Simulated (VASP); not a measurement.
Given:

```
SnS2
1.0
    1.83595    -3.17995     0.00000
    1.83595     3.17995     0.00000
    0.00000     0.00000     6.21858
Sn S
1 2
Direct
  0.00000   0.00000   0.00000
  0.33333   0.66667   0.23501
  0.66667   0.33333   0.76499
```

Level of theory: r2SCAN meta-GGA, VASP's PBE PAW potentials (set 64) (plane waves; VASP 6.6.1). Numerical set-up: 400 eV cut-off, 8×8×4 Γ-centred mesh, tetrahedra with Blöchl corrections, potentials Sn_d S.

The cores are frozen, which limits the accuracy of field gradients.

Question: Give the principal components of the electric field gradient (V/Å²) and the asymmetry η at each nucleus.

Answer: 
```json
[
 {"atom": "Sn1", "Vxx": "-6.6", "Vyy": "-6.6", "Vzz": "13.3", "η": "0.00"},
 {"atom": "S2", "Vxx": "25.1", "Vyy": "25.1", "Vzz": "-50.1", "η": "0.00"},
 {"atom": "S3", "Vxx": "25.1", "Vyy": "25.1", "Vzz": "-50.1", "η": "0.00"}
]
```

The compound is SnS2 in the 1T layered structure. It was relaxed first, which changed the volume by +7 %.
